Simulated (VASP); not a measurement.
# TmN (F-43m) in VASP: further runs

The runs below take TmN through single point, with PBE+U.

All numbers are computed with VASP 6.6.1; they aren't measurements. Logs are shortened: lines on timing, memory, paths and dates and some standing lists are left out, and cuts for length are marked.

**1. The cell of the first run**

Symmetry: F-43m, No. 216, cubic system. The conventional cell has a = 5.332 Å, b = 5.332 Å, c = 5.332 Å, α = 90.00°, β = 90.00°, γ = 90.00°. Within 3.1 Å of Tm (site symmetry -43m) lie 4 N at 2.31 Å. Within 3.1 Å of N (site symmetry -43m) lie 4 Tm at 2.31 Å.

**2. Single point, PBE+U, collinear spin, ferromagnetic start**

INCAR reads:

```
SYSTEM = TmN
ALGO = Normal
EDIFF = 1E-6
ENCUT = 600
GGA = PE
GGA_COMPAT = .False.
ISIF = 2
ISMEAR = 0
ISPIN = 2
LASPH = .True.
LCHARG = .False.
LDAU = .True.
LDAUJ = 0 0
LDAUL = 3 -1
LDAUPRINT = 1
LDAUTYPE = 2
LDAUU = 6 0
LMAXMIX = 6
LORBIT = 11
LREAL = .False.
LWAVE = .False.
MAGMOM = 2.18 0
NBANDS = 25
NELM = 200
PREC = Accurate
SIGMA = 0.05
```

KPOINTS reads:

```
k-points
0
Gamma
  6 6 6
  0 0 0
```

POSCAR reads:

```
TmN
1.0
    0.0000000000      2.6659608800      2.6659608800
    2.6659608800      0.0000000000      2.6659608800
    2.6659608800      2.6659608800      0.0000000000
Tm N
1 1
Direct
    0.0000000000      0.0000000000      0.0000000000
    0.2500000000      0.2500000000      0.2500000000
```

Potentials or basis: VASP PAW PBE potentials, release 64 (Tm, N).

Launch:

```console
cat potpaw_PBE.64/Tm/POTCAR potpaw_PBE.64/N/POTCAR > POTCAR
mpirun -np 1 vasp_std > vasp.out
```

OUTCAR:

```text
SYSTEM = TmN
   EDIFF = 1E-6
   ENCUT = 600
   GGA = PE
   ISIF = 2
   ISMEAR = 0
   ISPIN = 2
   LASPH = .True.
   LORBIT = 11
   LREAL = .False.
   NELM = 200
   PREC = Accurate

 ion  position               nearest neighbor table
   1  0.000  0.000  0.000-   2 2.31   2 2.31   2 2.31   2 2.31
   2  0.250  0.250  0.250-   1 2.31   1 2.31   1 2.31   1 2.31

  LATTYP: Found a face centered cubic cell.
 ALAT       =     5.3319217600

  Lattice vectors:

 A1 = (   0.0000000000,   2.6659608800,   2.6659608800)
 A2 = (   2.6659608800,   0.0000000000,   2.6659608800)
 A3 = (   2.6659608800,   2.6659608800,   0.0000000000)

Analysis of symmetry for initial positions (statically):
=====================================================================
 Subroutine PRICEL returns:
 Original cell was already a primitive cell.

 Routine SETGRP: Setting up the symmetry group for a
 face centered cubic supercell.

 Subroutine GETGRP returns: Found 24 space group operations
 (whereof 24 operations were pure point group operations)
 out of a pool of 48 trial point group operations.

The static configuration has the point symmetry T_d .

Analysis of symmetry for dynamics (positions and initial velocities):
=====================================================================
 Subroutine PRICEL returns:
 Original cell was already a primitive cell.

 Routine SETGRP: Setting up the symmetry group for a
 face centered cubic supercell.

 Subroutine GETGRP returns: Found 24 space group operations
 (whereof 24 operations were pure point group operations)
 out of a pool of 48 trial point group operations.

The dynamic configuration has the point symmetry T_d .

Analysis of structural, dynamic, and magnetic symmetry:
=====================================================================
 Subroutine PRICEL returns:
 Original cell was already a primitive cell.

 Routine SETGRP: Setting up the symmetry group for a
 face centered cubic supercell.

 Subroutine GETGRP returns: Found 24 space group operations
 (whereof 24 operations were pure point group operations)
 out of a pool of 48 trial point group operations.

[... 169 lines left out ...]
  o =  1.0024  v =  0.0000 -1.0000 -0.0000 -0.0000 -0.0000  0.0000 -0.0000  0.0000  0.0000  0.0000  0.0000  0.0000  0.0000  0.0000      0.0000  0.0000  0.0000  0.0000  0.0000  0.0000  0.0000  0.0000  0.0000  0.0000  0.0000  0.0000  0.0000  0.0000
  o =  1.0026  v = -0.6124 -0.0000  0.7906  0.0000  0.0000  0.0000  0.0000  0.0000  0.0000  0.0000  0.0000  0.0000  0.0000  0.0000      0.0000  0.0000  0.0000  0.0000  0.0000  0.0000  0.0000  0.0000  0.0000  0.0000  0.0000  0.0000  0.0000  0.0000
  o =  1.0026  v =  0.0000 -0.0000 -0.0000  0.0000  0.7904 -0.0235  0.6122  0.0000  0.0000  0.0000  0.0000  0.0000  0.0000  0.0000      0.0000  0.0000  0.0000  0.0000  0.0000  0.0000  0.0000  0.0000  0.0000  0.0000  0.0000  0.0000  0.0000  0.0000
  o =  1.0026  v =  0.0000 -0.0000  0.0000 -0.0000 -0.0186 -0.9997 -0.0144  0.0000  0.0000  0.0000  0.0000  0.0000  0.0000  0.0000      0.0000  0.0000  0.0000  0.0000  0.0000  0.0000  0.0000  0.0000  0.0000  0.0000  0.0000  0.0000  0.0000  0.0000

 number of electron      28.0000005 magnetization       1.9999049

 Free energy of the ion-electron system (eV)
  ---------------------------------------------------
  ext. energy  EPLUGINS =         0.00000000
  ---------------------------------------------------
  free energy    TOTEN  =       -12.20994060 eV

  energy without entropy =      -12.19565585  energy(sigma->0) =      -12.20279823

 E-fermi :   1.6612     XC(G=0): -10.2486

 val. band max:        1.6553506311   @ k =  -0.1667   0.1667   0.0000
 cond. band min:       1.6631362692   @ k =  -0.3333   0.1667   0.0000
 fundamental gap:      0.0077856381
 Fermi energy:         1.6612100630

 spin component 1

 k-point     1 :       0.0000    0.0000    0.0000
  band No.  band energies     occupation
      1     -48.9887      1.00000
      2     -21.7736      1.00000
      3     -21.7736      1.00000
      4     -21.7736      1.00000
      5     -11.1973      1.00000
      6      -4.2995      1.00000
[... 437 lines left out ...]
     24      14.8691      0.00000
     25      18.7907      0.00000
 Fermi energy:         1.6612100630

 spin component 2

 k-point     1 :       0.0000    0.0000    0.0000
  band No.  band energies     occupation
      1     -48.1810      1.00000
      2     -21.2129      1.00000
      3     -21.2129      1.00000
      4     -21.2129      1.00000
      5     -11.0058      1.00000
      6      -2.9788      1.00000
[... 437 lines left out ...]
     24      15.1325      0.00000
     25      19.0524      0.00000

------------------------ aborting loop because EDIFF is reached ----------------------------------------

  FORCE on cell =-STRESS in cart. coord.  units (eV):
  Direction    XX          YY          ZZ          XY          YZ          ZX
  --------------------------------------------------------------------------------------
  -------------------------------------------------------------------------------------
  Total       -2.0725633     -2.0725633     -2.0725633      0.0000000      0.0000000      0.0000000
  in kB      -87.6248061    -87.6248061    -87.6248061      0.0000000      0.0000000      0.0000000
  external PRESSURE =     -87.6248061 kB  Pullay stress =       0.0000000 kB

 VOLUME and BASIS-vectors are now :
 -----------------------------------------------------------------------------
  energy-cutoff  :      600.00
  volume of cell :       37.90
      direct lattice vectors                 reciprocal lattice vectors
     0.000000000  2.665960880  2.665960880    -0.187549639  0.187549639  0.187549639
     2.665960880  0.000000000  2.665960880     0.187549639 -0.187549639  0.187549639
     2.665960880  2.665960880  0.000000000     0.187549639  0.187549639 -0.187549639

 POSITION                                       TOTAL-FORCE (eV/Angst)
 -----------------------------------------------------------------------------------
      0.00000      0.00000      0.00000         0.000000      0.000000      0.000000
      1.33298      1.33298      1.33298        -0.000000     -0.000000     -0.000000
 -----------------------------------------------------------------------------------
    total drift:                                0.000000      0.000000      0.000000

  FREE ENERGIE OF THE ION-ELECTRON SYSTEM (eV)
  ---------------------------------------------------
  free  energy   TOTEN  =       -12.2099406029 eV

  energy  without entropy=      -12.1956558549  energy(sigma->0) =      -12.20279823

 total charge

# of ion       s       p       d       f       tot
--------------------------------------------------
    1        2.157   6.011   0.627  12.168  20.963
    2        1.251   2.380   0.000   0.000   3.631
--------------------------------------------------
tot          3.407   8.392   0.627  12.168  24.594

 magnetization (x)

# of ion       s       p       d       f       tot
--------------------------------------------------
    1        0.004  -0.013   0.015   1.843   1.849
    2        0.002   0.098   0.000   0.000   0.099
--------------------------------------------------
tot          0.006   0.085   0.015   1.843   1.948
```

OSZICAR:

```text
N       E                     dE             d eps       ncg     rms          rms(c)
DAV:   1     0.198392322585E+03    0.19839E+03   -0.10416E+04  2265   0.804E+03
DAV:   2     0.174749642972E+02   -0.18092E+03   -0.16200E+03  2272   0.839E+02
DAV:   3    -0.991913619140E+01   -0.27394E+02   -0.26667E+02  2067   0.151E+02
[... 19 lines left out ...]
DAV:  23    -0.122098939786E+02   -0.14763E-03   -0.13358E-04  2181   0.496E-01    0.437E-01
DAV:  24    -0.122099408742E+02   -0.46896E-04   -0.22147E-04  2784   0.374E-01    0.482E-01
DAV:  25    -0.122099386448E+02    0.22294E-05   -0.66797E-05  2663   0.200E-01    0.484E-01
DAV:  26    -0.122099401040E+02   -0.14591E-05   -0.11881E-05  2570   0.134E-01    0.233E-01
DAV:  27    -0.122099406029E+02   -0.49891E-06   -0.77215E-06  2319   0.804E-02
   1 F= -.12209941E+02 E0= -.12202798E+02  d E =-.142847E-01  mag=     1.9991
```

stdout:

```text
POSCAR found type information on POSCAR TmN
 POSCAR found :  2 types and       2 ions
 scaLAPACK will be used
 LDA part: xc-table for (Slater+PW92), standard interpolation
 POSCAR, INCAR and KPOINTS ok, starting setup
 FFT: planning ... GRIDC
 FFT: planning ... GRID_SOFT
 FFT: planning ... GRID
 WAVECAR not read
 entering main loop
```

It took 2.3 min on 1 thread of Intel Xeon 8481C, shared host; peak memory 0.22 GiB.

Results:

| Quantity | Value |
| --- | --- |
| Free energy | -12.2099 eV |
| Pressure | -8.8 GPa |
| Band gap on the k mesh | zero (filled and empty bands overlap) |
| Net moment | 2.00 μB per cell |
| Site moments | Tm +1.85; N +0.10 μB |
| Valence electrons inside the program's atomic spheres | Tm 20.96; N 3.63 |

Levels at points of the mesh, in eV from the Fermi level:
Spin up:
```tsv
k point	band 11	band 12	band 13	band 14	band 15	band 16	band 17	band 18	band 19	band 20
(0.00, 0.00, 0.00)	-5.38	-5.38	-2.05	-2.05	-2.05	1.13	5.33	5.33	8.18	8.18
(0.50, 0.00, 0.00)	-5.32	-5.32	-2.50	-1.62	-1.62	3.87	5.49	5.49	5.72	7.51
(0.50, 0.50, 0.00)	-5.31	-5.28	-3.25	-0.82	-0.82	1.82	4.55	6.97	7.26	7.26
```
Spin down:
```csv
k point,band 9,band 10,band 11,band 12,band 13,band 14,band 15,band 16,band 17,band 18
"(0.00, 0.00, 0.00)",-4.41,-1.85,-1.85,-1.85,0.01,0.01,0.01,1.21,5.47,5.47
"(0.50, 0.00, 0.00)",-4.33,-2.34,-1.52,-1.52,0.01,0.01,0.02,4.01,5.66,5.66
"(0.50, 0.50, 0.00)",-4.27,-3.09,-0.93,-0.93,-0.08,0.30,0.30,1.91,4.69,7.14
```

Eigenvalues of the final occupation matrices:
| site | spin | trace | eigenvalues |
| --- | --- | --- | --- |
| site 1 f | 1 | 7.01 | 1.00 1.00 1.00 1.00 1.00 1.00 1.00 |
| site 1 f | 2 | 5.17 | 0.39 0.39 0.39 1.00 1.00 1.00 1.00 |

Caveat: the magnetic or orbital state may not be the lowest; the cell stands under tension; spin-orbit coupling is left out, which moves the levels of the heavy elements.

**3. Single point, PBE+U, collinear spin, ferromagnetic start**

INCAR reads:

```
  ALGO = Normal
  EDIFF = 1E-6
  ENCUT = 600
  GGA = PE
  GGA_COMPAT = False
  ISIF = 2
  ISMEAR = 0
  ISPIN = 2
  LASPH = True
  LCHARG = False
  LDAU = True
  LDAUJ = 0 0
  LDAUL = 3 -1
  LDAUPRINT = 1
  LDAUTYPE = 2
  LDAUU = 6 0
  LMAXMIX = 6
  LORBIT = 11
  LREAL = False
  LWAVE = False
  MAGMOM = 2.18 0
  NBANDS = 25
  NELM = 200
  PREC = Accurate
  SIGMA = 0.05
```

KPOINTS reads:

```
k-points
0
Gamma
  6 6 6
```

POSCAR is that of step 2.

Potentials or basis: VASP PAW PBE potentials, release 64 (Tm, N).

Launch:

```console
cat potpaw_PBE.64/Tm/POTCAR potpaw_PBE.64/N/POTCAR > POTCAR
mpirun -np 1 vasp_std > vasp.out
```

OUTCAR:

```text
EDIFF = 1E-6
   ENCUT = 600
   GGA = PE
   ISIF = 2
   ISMEAR = 0
   ISPIN = 2
   LASPH = True
   LORBIT = 11
   LREAL = False
   NELM = 200
   PREC = Accurate

 ion  position               nearest neighbor table
   1  0.000  0.000  0.000-   2 2.31   2 2.31   2 2.31   2 2.31
   2  0.250  0.250  0.250-   1 2.31   1 2.31   1 2.31   1 2.31

  LATTYP: Found a face centered cubic cell.
 ALAT       =     5.3319217600

  Lattice vectors:
[... 1145 lines left out ...]
  external PRESSURE =     -87.5501586 kB  Pullay stress =       0.0000000 kB

 VOLUME and BASIS-vectors are now :
 -----------------------------------------------------------------------------
  energy-cutoff  :      600.00
  volume of cell :       37.90
      direct lattice vectors                 reciprocal lattice vectors
     0.000000000  2.665960880  2.665960880    -0.187549639  0.187549639  0.187549639
     2.665960880  0.000000000  2.665960880     0.187549639 -0.187549639  0.187549639
     2.665960880  2.665960880  0.000000000     0.187549639  0.187549639 -0.187549639

 POSITION                                       TOTAL-FORCE (eV/Angst)
 -----------------------------------------------------------------------------------
      0.00000      0.00000      0.00000         0.000000     -0.000000     -0.000000
      1.33298      1.33298      1.33298        -0.000000      0.000000      0.000000
 -----------------------------------------------------------------------------------
    total drift:                                0.000000      0.000000      0.000000

  FREE ENERGIE OF THE ION-ELECTRON SYSTEM (eV)
  ---------------------------------------------------
  free  energy   TOTEN  =       -12.2099407457 eV

  energy  without entropy=      -12.1956551775  energy(sigma->0) =      -12.20279796

 total charge

# of ion       s       p       d       f       tot
--------------------------------------------------
    1        2.157   6.011   0.627  12.168  20.963
    2        1.250   2.380   0.000   0.000   3.631
--------------------------------------------------
tot          3.407   8.392   0.627  12.168  24.594

 magnetization (x)

# of ion       s       p       d       f       tot
--------------------------------------------------
    1        0.004  -0.013   0.015   1.843   1.849
    2        0.002   0.098   0.000   0.000   0.099
--------------------------------------------------
tot          0.006   0.085   0.015   1.843   1.948
```

OSZICAR:

```text
N       E                     dE             d eps       ncg     rms          rms(c)
DAV:   1     0.198392893309E+03    0.19839E+03   -0.10416E+04  2265   0.804E+03
DAV:   2     0.174748704647E+02   -0.18092E+03   -0.16200E+03  2272   0.839E+02
[... 19 lines left out ...]
DAV:  22    -0.122097514580E+02    0.14250E-03   -0.42227E-04  2443   0.310E-01    0.956E-01
DAV:  23    -0.122098841212E+02   -0.13266E-03   -0.13393E-04  2057   0.485E-01    0.505E-01
DAV:  24    -0.122099386834E+02   -0.54562E-04   -0.14892E-04  3027   0.180E-01    0.713E-02
DAV:  25    -0.122099394371E+02   -0.75370E-06   -0.56372E-05  2259   0.899E-02    0.328E-01
DAV:  26    -0.122099401127E+02   -0.67551E-06   -0.10632E-05  2157   0.113E-01    0.191E-01
DAV:  27    -0.122099407457E+02   -0.63305E-06   -0.18183E-06  1155   0.535E-02
   1 F= -.12209941E+02 E0= -.12202798E+02  d E =-.142856E-01  mag=     1.9991
```

stdout:

```text
POSCAR found type information on POSCAR TmN
 POSCAR found :  2 types and       2 ions
 scaLAPACK will be used
 LDA part: xc-table for (Slater+PW92), standard interpolation
 POSCAR, INCAR and KPOINTS ok, starting setup
 FFT: planning ... GRIDC
 FFT: planning ... GRID_SOFT
 FFT: planning ... GRID
 WAVECAR not read
 entering main loop
```

Wall time 98 s (1 thread of AMD EPYC (Zen 3), shared host); peak memory 0.19 GiB.

What came out:

```yaml
Free_energy: -12.2099 eV
Pressure: -8.8 GPa
Band_gap_on_the_k_mesh: zero (filled and empty bands overlap)
Net_moment: 2.00 μB per cell
Site_moments: Tm +1.85; N +0.10 μB
Valence_electrons_inside_the_program's_atomic_spheres: Tm 20.96; N 3.63
```

Levels at points of the mesh, in eV from the Fermi level:
Spin up:
```csv
k point,band 11,band 12,band 13,band 14,band 15,band 16,band 17,band 18,band 19,band 20
"(0.00, 0.00, 0.00)",-5.38,-5.38,-2.05,-2.05,-2.05,1.13,5.33,5.33,8.18,8.18
"(0.50, 0.00, 0.00)",-5.32,-5.32,-2.50,-1.62,-1.62,3.87,5.49,5.49,5.72,7.51
"(0.50, 0.50, 0.00)",-5.31,-5.28,-3.25,-0.82,-0.82,1.82,4.55,6.97,7.26,7.26
```
Spin down:
| k point | band 9 | band 10 | band 11 | band 12 | band 13 | band 14 | band 15 | band 16 | band 17 | band 18 |
| --- | --- | --- | --- | --- | --- | --- | --- | --- | --- | --- |
| (0.00, 0.00, 0.00) | -4.41 | -1.85 | -1.85 | -1.85 | 0.01 | 0.01 | 0.01 | 1.21 | 5.47 | 5.47 |
| (0.50, 0.00, 0.00) | -4.33 | -2.34 | -1.52 | -1.52 | 0.01 | 0.01 | 0.02 | 4.01 | 5.66 | 5.66 |
| (0.50, 0.50, 0.00) | -4.27 | -3.09 | -0.93 | -0.93 | -0.08 | 0.30 | 0.30 | 1.91 | 4.69 | 7.14 |

Eigenvalues of the final occupation matrices:
```
    site  spin  trace                         eigenvalues
site 1 f     1   7.01  1.00 1.00 1.00 1.00 1.00 1.00 1.00
site 1 f     2   5.17  0.39 0.39 0.39 1.00 1.00 1.00 1.00
```

Caveat: the magnetic or orbital state may not be the lowest; the cell stands under tension; spin-orbit coupling is left out, which moves the levels of the heavy elements.
